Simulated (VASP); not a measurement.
# LuB2Os3 (P1) in VASP: a series of runs

Runs on LuB2Os3. Level: PBE. Tasks: single point, molecular dynamics.

Everything below comes from runs of VASP 6.6.1. Logs are shortened: lines on timing, memory, paths and dates and some standing lists are left out, and cuts for length are marked.

**1. The cell of the first run**

The typed cell holds 6 atoms: a = 5.450 Å, b = 5.445 Å, c = 3.078 Å, α = 90.08°, β = 89.96°, γ = 119.81°.

**2. Single point, PBE**

Input file INCAR:

```
PREC     = Accurate       # precision mode
ENCUT    = 520            # plane-wave cutoff, eV
EDIFF    = 1E-6           # SCF threshold, eV
ISMEAR   = -1             # smearing method
SIGMA    = 0.05           # smearing width, eV
LREAL    = False          # projectors in reciprocal space
LASPH    = True           # aspherical terms in the spheres
NELM     = 100            # most SCF steps
ALGO     = Normal         # electronic algorithm
ISIF     = 2              # what is computed and relaxed
LWAVE    = False          # write WAVECAR
LCHARG   = False          # write CHGCAR
GGA      = PE             # functional
NBANDS   = 36             # bands
```

Input file KPOINTS:

```
regular mesh
0
Gamma
  3 3 5
```

Input file POSCAR:

```
LuB2Os3
1.0
    5.4496720000      0.0105330000      0.0020520000
   -2.7157140000      4.7193310000     -0.0036160000
    0.0011520000     -0.0016800000      3.0781920000
B Os Lu
2 3 1
Direct
    0.2656881845      0.6855354448      0.9989106281
    0.5715530261      0.3333390802      0.0313231037
    0.5117408186      0.0058666372      0.4891482148
    0.4363796863      0.4843822042      0.5775829042
    0.9727662468      0.4948606581      0.4722568637
    0.9822613173      0.9895726260      0.0297196193
```

Potentials or basis: VASP PAW PBE potentials, release 64 (B, Os, Lu).

Launch:

```sh
cat potpaw_PBE.64/B/POTCAR potpaw_PBE.64/Os/POTCAR potpaw_PBE.64/Lu/POTCAR > POTCAR
mpirun -np 1 vasp_std > vasp.out
```

OUTCAR:

```text
PREC = Accurate
   ENCUT = 520
   EDIFF = 1E-6
   ISMEAR = -1
   LREAL = False
   LASPH = True
   NELM = 100
   ISIF = 2
   GGA = PE

 ion  position               nearest neighbor table
   1  0.266  0.686  0.999-   5 2.03   5 2.15   4 2.18   3 2.19   3 2.23   4 2.50   6 2.77
   2  0.572  0.333  0.031-   4 1.94   4 2.15   3 2.17   5 2.34   3 2.34   5 2.57   6 2.80
   3  0.512  0.006  0.489-   2 2.17   1 2.19   1 2.23   2 2.34   5 2.60   4 2.67   4 2.84   5 2.87
                             6 2.97   6 3.10   6 3.18   6 3.29
   4  0.436  0.484  0.578-   2 1.94   2 2.15   1 2.18   1 2.50   5 2.58   3 2.67   3 2.84   5 2.91
                             6 2.95   6 3.10   6 3.20   6 3.34
   5  0.973  0.495  0.472-   1 2.03   1 2.15   2 2.34   2 2.57   4 2.58   3 2.60   3 2.87   4 2.91
                             6 3.00   6 3.09   6 3.17   6 3.27
   6  0.982  0.990  0.030-   1 2.77   2 2.80   4 2.95   3 2.97   5 3.00   5 3.09   3 3.10   4 3.10
                             5 3.17   3 3.18   4 3.20   5 3.27   3 3.29   4 3.34

  LATTYP: Found a triclinic cell.
 ALAT       =     5.4449243055
 B/A-ratio  =     1.0033495394
 C/A-ratio  =     0.5653325007
 COS(alpha) =     0.0005715131
 COS(beta)  =     0.0013238081
 COS(gamma) =     0.5008034174

  Lattice vectors:

 A1 = (  -2.7157140000,   4.7193310000,  -0.0036160000)
 A2 = (   2.7339580000,   4.7298640000,  -0.0015640000)
 A3 = (  -0.0011520000,   0.0016800000,  -3.0781920000)

Analysis of symmetry for initial positions (statically):
=====================================================================
 Subroutine PRICEL returns:
 Original cell was already a primitive cell.

 Routine SETGRP: Setting up the symmetry group for a
 triclinic supercell.

 Subroutine GETGRP returns: Found  1 space group operations
 (whereof  1 operations were pure point group operations)
 out of a pool of  2 trial point group operations.

The static configuration has the point symmetry C_1 .

Analysis of symmetry for dynamics (positions and initial velocities):
=====================================================================
 Subroutine PRICEL returns:
 Original cell was already a primitive cell.

 Routine SETGRP: Setting up the symmetry group for a
 triclinic supercell.

 Subroutine GETGRP returns: Found  1 space group operations
 (whereof  1 operations were pure point group operations)
 out of a pool of  2 trial point group operations.

The dynamic configuration has the point symmetry C_1 .

 Subroutine INISYM returns: Found  1 space group operations
 (whereof  1 operations are pure point group operations),
 and found     1 'primitive' translations

----------------------------------------------------------------------------------------

                                     Primitive cell

  volume of cell :      79.2554

  direct lattice vectors                    reciprocal lattice vectors
     5.449672000  0.010533000  0.002052000     0.183293426  0.105475222 -0.000011031
    -2.715714000  4.719331000 -0.003616000    -0.000409133  0.211659095  0.000115671
     0.001152000 -0.001680000  3.078192000    -0.000122669  0.000178327  0.324866168

  length of vectors
     5.449682565  5.444924306  3.078192674     0.211474591  0.211659522  0.324866241

  position of ions in fractional coordinates (direct lattice)
     0.265688185  0.685535445  0.998910628
     0.571553026  0.333339080  0.031323104
     0.511740819  0.005866637  0.489148215
     0.436379686  0.484382204  0.577582904
     0.972766247  0.494860658  0.472256864
     0.982261317  0.989572626  0.029719619

  ion indices of the primitive-cell ions
   primitive index   ion index
                 1           1
                 2           2
                 3           3
                 4           4
                 5           5
                 6           6

----------------------------------------------------------------------------------------

 KPOINTS: regular mesh

Automatic generation of k-mesh.
 Grid dimensions read from file:
 generate k-points for:    3    3    5

 Generating k-lattice:

  Cartesian coordinates                     Fractional coordinates (reciprocal lattice)
     0.061097809  0.035158407 -0.000003677     0.333333333  0.000000000 -0.000000000
    -0.000136378  0.070553032  0.000038557     0.000000000  0.333333333  0.000000000
    -0.000024534  0.000035665  0.064973234     0.000000000  0.000000000  0.200000000

  Length of vectors
     0.070491530  0.070553174  0.064973248

  Shift w.r.t. Gamma in fractional coordinates (k-lattice)
     0.000000000  0.000000000  0.000000000

 Subroutine IBZKPT returns following result:
 ===========================================

 Found     23 irreducible k-points:

 Following reciprocal coordinates:
            Coordinates               Weight
  0.000000  0.000000  0.000000      1.000000
  0.333333  0.000000 -0.000000      2.000000
 -0.000000  0.333333  0.000000      2.000000
  0.333333  0.333333 -0.000000      2.000000
 -0.333333  0.333333  0.000000      2.000000
  0.000000 -0.000000  0.200000      2.000000
[... 15 lines left out ...]
  0.333333 -0.333333  0.400000      2.000000
 -0.333333 -0.333333  0.400000      2.000000
   k-points           NKPTS =     23   k-points in BZ     NKDIM =     23   number of bands    NBANDS=     36
   number of dos      NEDOS =    301   number of ions     NIONS =      6
   total plane-waves  NPLWV =  40320
   dimension x,y,z NGX =    42 NGY =   40 NGZ =   24
   dimension x,y,z NGXF=    84 NGYF=   80 NGZF=   48
   ions per type =               2   3   1
   NGX,Y,Z   is equivalent  to a cutoff of  12.81, 12.21, 12.96 a.u.
   NGXF,Y,Z  is equivalent  to a cutoff of  25.62, 24.43, 25.92 a.u.
 SYSTEM =  unknown system
   PREC   = accura    normal or accurate (medium, high low for compatibility)
   ISTART =      0    job   : 0-new  1-cont  2-samecut
   ICHARG =      2    charge: 1-file 2-atom 10-const
   ISPIN  =      1    spin polarized calculation?
   LNONCOLLINEAR =      F non collinear calculations
   LSORBIT =      F    spin-orbit coupling
   LASPH  =      T    aspherical Exc in radial PAW
   ENCUT  =  520.0 eV  38.22 Ry    6.18 a.u.  10.13 10.12  5.72*2*pi/ulx,y,z
   NELM   =    100;   NELMIN=  2; NELMDL= -5     # of ELM steps
   EDIFF  = 0.1E-05   stopping-criterion for ELM
   LREAL  =      F    real-space projection
   EDIFFG = 0.1E-04   stopping-criterion for IOM
   NSW    =      0    number of steps for IOM
   IBRION =     -1    ionic relax: 0-MD 1-quasi-New 2-CG
   NFREE  =      0    steps in history (QN), initial steepest desc. (CG)
   ISIF   =      2    stress and relaxation
   ISYM   =      2    0-nonsym 1-usesym 2-fastsym
   POTIM  = 0.5000    time-step for ionic-motion
   TEBEG  =    0.0;   TEEND  =   0.0 temperature during run
   PSTRESS=    0.0 pullay stress
   NELECT =      55.0000    total number of electrons
   NUPDOWN=      -1.0000    fix difference up-down
   EMIN   =  10.00;   EMAX   =-10.00  energy-range for DOS
   EFERMI =   0.00;   METHOD = LEGACY
   ISMEAR =    -1;   SIGMA  =   0.05  broadening in eV -4-tet -1-fermi 0-gaus
   EFERMI_NEDOS =   21; number of points for ismear=-14 and -15
   IALGO  =     38    algorithm
   IMIX   =      4    mixing-type and parameters
     AMIX     =   0.40;   BMIX     =  1.00
     AMIX_MAG =   1.60;   BMIX_MAG =  1.00
  volume/ion in A,a.u.               =      13.21        89.14
  Fermi-wavevector in a.u.,A,eV,Ry     =   1.449393  2.738955 28.582288  2.100739
  Thomas-Fermi vector in A             =   2.567124
   LORBIT       =      0    0 simple, 1 ext, 2 COOP (PROOUT), +10 PAW based schemes
   GGA     = PE    functional components
   LHFCALC =     F    Hartree Fock is set to
   AEXX    =    0.0000 exact exchange contribution
   IVDW    =     0    specifies the selected vdW correction
   LEPSILON=     F    determine dielectric tensor
   LRPA    =     F    only Hartree local field effects (RPA)
 non-spin polarized calculation
  energy-cutoff  :      520.00
  volume of cell :       79.26
 maximum number of plane-waves:      2146
 NGX is ok and might be reduce to    42
   NGX = 21   NGY = 21   NGZ = 11

 number of electron      54.9999998 magnetization

 Free energy of the ion-electron system (eV)
  ---------------------------------------------------
  ext. energy  EPLUGINS =         0.00000000
  ---------------------------------------------------
  free energy    TOTEN  =       -52.72421609 eV

  energy without entropy =      -52.69132753  energy(sigma->0) =      -52.70777181

 E-fermi :   6.7595     XC(G=0): -13.0204

 val. band max:        6.7512556117   @ k =  -0.3333   0.3333   0.4000
 cond. band min:       6.7705314109   @ k =   0.3333   0.3333  -0.0000
 fundamental gap:      0.0192757991
 Fermi energy:         6.7595287913

 k-point     1 :       0.0000    0.0000    0.0000
  band No.  band energies     occupation
      1     -48.7628      2.00000
      2     -19.4679      2.00000
      3     -19.4491      2.00000
      4     -19.1958      2.00000
      5      -4.9730      2.00000
      6      -0.7761      2.00000
[... 28 lines left out ...]
     35      12.2575      0.00000
     36      12.6224      0.00000

 k-point     2 :       0.3333    0.0000   -0.0000
  band No.  band energies     occupation
      1     -48.7625      2.00000
      2     -19.4820      2.00000
      3     -19.4539      2.00000
      4     -19.1967      2.00000
      5      -4.2093      2.00000
      6      -1.8670      2.00000
[... 28 lines left out ...]
     35      11.7034      0.00000
     36      12.4427      0.00000

 k-point     3 :      -0.0000    0.3333    0.0000
  band No.  band energies     occupation
      1     -48.7625      2.00000
      2     -19.4747      2.00000
      3     -19.4612      2.00000
      4     -19.1966      2.00000
      5      -4.1947      2.00000
      6      -1.9593      2.00000
[... 28 lines left out ...]
     35      11.8153      0.00000
     36      12.5265      0.00000

 k-point     4 :       0.3333    0.3333   -0.0000
  band No.  band energies     occupation
      1     -48.7624      2.00000
      2     -19.4822      2.00000
      3     -19.4636      2.00000
      4     -19.1971      2.00000
      5      -3.2245      2.00000
      6      -2.9412      2.00000
[... 28 lines left out ...]
     35      11.9280      0.00000
     36      12.1561      0.00000

 k-point     5 :      -0.3333    0.3333    0.0000
  band No.  band energies     occupation
      1     -48.7625      2.00000
      2     -19.4777      2.00000
      3     -19.4591      2.00000
      4     -19.1967      2.00000
      5      -4.1687      2.00000
      6      -2.0740      2.00000
[... 616 lines left out ...]
 k-point    21 :       0.0000   -0.3333    0.4000
  band No.  band energies     occupation
      1     -48.7218      2.00000
      2     -19.8985      2.00000
      3     -19.3904      2.00000
      4     -19.3706      2.00000
      5      -2.2022      2.00000
      6      -1.7878      2.00000
[... 28 lines left out ...]
     35      12.4380      0.00000
     36      12.6407      0.00000

 k-point    22 :       0.3333   -0.3333    0.4000
  band No.  band energies     occupation
      1     -48.7218      2.00000
      2     -19.8982      2.00000
      3     -19.3898      2.00000
      4     -19.3708      2.00000
      5      -2.2762      2.00000
      6      -1.7128      2.00000
[... 28 lines left out ...]
     35      12.2997      0.00000
     36      12.5682      0.00000

 k-point    23 :      -0.3333   -0.3333    0.4000
  band No.  band energies     occupation
      1     -48.7218      2.00000
      2     -19.8955      2.00000
      3     -19.3888      2.00000
      4     -19.3702      2.00000
      5      -1.9170      2.00000
      6      -1.6737      2.00000
[... 28 lines left out ...]
     35      12.2136      0.00000
     36      12.4945      0.00000

------------------------ aborting loop because EDIFF is reached ----------------------------------------

  FORCE on cell =-STRESS in cart. coord.  units (eV):
  Direction    XX          YY          ZZ          XY          YZ          ZX
  --------------------------------------------------------------------------------------
  -------------------------------------------------------------------------------------
  Total        6.6978776      2.9703735      3.9204910     -0.5005434     -1.4928711      0.5914478
  in kB      135.4000153     60.0471737     79.2541423    -10.1186665    -30.1789290     11.9563307
  external PRESSURE =      91.5671104 kB  Pullay stress =       0.0000000 kB

 VOLUME and BASIS-vectors are now :
 -----------------------------------------------------------------------------
  energy-cutoff  :      520.00
  volume of cell :       79.26
      direct lattice vectors                 reciprocal lattice vectors
     5.449672000  0.010533000  0.002052000     0.183293426  0.105475222 -0.000011031
    -2.715714000  4.719331000 -0.003616000    -0.000409133  0.211659095  0.000115671
     0.001152000 -0.001680000  3.078192000    -0.000122669  0.000178327  0.324866168

 POSITION                                       TOTAL-FORCE (eV/Angst)
 -----------------------------------------------------------------------------------
     -0.41265      3.23639      3.07291         0.575211      0.780563     -0.292715
      2.20956      1.57910      0.09639         1.961664     -0.727219      1.034506
      2.77345      0.03225      1.50672        -0.946621      0.570185      0.825661
      1.06335      2.28959      1.77706         0.434536      0.793571     -2.420644
      3.95790      2.34486      1.45390        -2.078574     -0.887953      1.095685
      2.66564      4.68042      0.08992         0.053782     -0.529146     -0.242494
 -----------------------------------------------------------------------------------
    total drift:                               -0.000772      0.000504      0.000284

  FREE ENERGIE OF THE ION-ELECTRON SYSTEM (eV)
  ---------------------------------------------------
  free  energy   TOTEN  =       -52.7242160929 eV

  energy  without entropy=      -52.6913275254  energy(sigma->0) =      -52.70777181
```

It took 49 s on 1 thread of AMD EPYC 9R45 (Zen 5), shared host; peak memory 0.21 GiB.

Results:

| Property | Result |
| --- | --- |
| Free energy | -52.7242 eV |
| Pressure | 9.2 GPa |
| Largest force | 2.584 eV/Å |
| Band gap on the k mesh | zero (an odd number of electrons rules out a gap without spin polarisation) |

Forces in eV/Å, atoms in the order of the input:
```
B    0.575  0.781 -0.293
B    1.962 -0.727  1.035
Os  -0.947  0.570  0.826
Os   0.435  0.794 -2.421
Os  -2.079 -0.888  1.096
Lu   0.054 -0.529 -0.242
```

Caveat: the k points lie up to 0.44 Å⁻¹ apart, too coarse for converged energies and pressures of a metal; spin-orbit coupling is left out, which moves the levels of the heavy elements; forces of over 1 eV/Å act on the atoms, so gaps and moduli don't describe the material at rest.

**3. Single point, PBE**

Input file INCAR:

```
SYSTEM = LuB2Os3
PREC     = Accurate       ! precision mode
ENCUT    = 520            ! plane-wave cutoff, eV
EDIFF    = 1E-6           ! SCF threshold, eV
ISMEAR   = -1             ! smearing method
SIGMA    = 0.05           ! smearing width, eV
LREAL    = .False.        ! projectors in reciprocal space
LASPH    = .True.         ! aspherical terms in the spheres
NELM     = 100            ! most SCF steps
ALGO     = Normal         ! electronic algorithm
ISIF     = 2              ! what is computed and relaxed
LWAVE    = .False.        ! write WAVECAR
LCHARG   = .True.         ! write CHGCAR
GGA      = PE             ! functional
LELF     = .True.         ! ELF
LVHAR    = .True.       
NBANDS   = 36             ! bands
```

Input file KPOINTS:

```
regular mesh
0
Gamma
  3 3 5
  0 0 0
```

Input file POSCAR:

```
LuB2Os3
1.0
    5.4496720000      0.0105330000      0.0020520000
   -2.7157140000      4.7193310000     -0.0036160000
    0.0011520000     -0.0016800000      3.0781920000
B Os Lu
2 3 1
Direct
    0.2963798541      0.7255716040      1.0650789475
    0.6165190866      0.3269492598     -0.0365639468
    0.4967765997      0.0027776204      0.4893202433
    0.4325873642      0.4738606317      0.5509593978
    0.9909135978      0.5123534889      0.4934501537
    0.9782495013      0.9832732246      0.0355429902
```

Potentials or basis: VASP PAW PBE potentials, release 64 (B, Os, Lu).

Launch:

```sh
cat potpaw_PBE.64/B/POTCAR potpaw_PBE.64/Os/POTCAR potpaw_PBE.64/Lu/POTCAR > POTCAR
mpirun -np 1 vasp_std > vasp.out
```

Wall time 53 s (1 thread of AMD EPYC 9R45 (Zen 5), shared host); peak memory 0.21 GiB.

The run converged. Its results:

- Free energy: -52.0270 eV
- Pressure: 12.5 GPa
- Largest force: 5.730 eV/Å
- Band gap on the k mesh: zero (an odd number of electrons rules out a gap without spin polarisation)

Forces on the atoms (eV/Å):
```
B    0.589 -2.639 -5.052
B    0.478  1.020  2.740
Os   1.244  3.484  2.560
Os   0.798  0.700 -1.579
Os  -2.708 -2.350  1.728
Lu  -0.401 -0.215 -0.397
```

Stress tensor (GPa, compression positive):
```
10.04  3.21  1.01
 3.21 18.39  3.62
 1.01  3.62  9.02
```

Levels at points of the mesh, in eV from the Fermi level:
```
           k point  band 25  band 26  band 27  band 28  band 29  band 30  band 31  band 32
(0.00, 0.00, 0.00)    -0.74    -0.39     0.06     0.33     0.46     1.40     1.87     2.55
```

Caveat: the k points lie up to 0.44 Å⁻¹ apart, too coarse for converged energies and pressures of a metal; spin-orbit coupling is left out, which moves the levels of the heavy elements; forces of over 1 eV/Å act on the atoms, so gaps and moduli don't describe the material at rest.

(Continued in part 2 of 2.)

The gap in the log of VASP goes by the Fermi energy; the results here count the filled bands.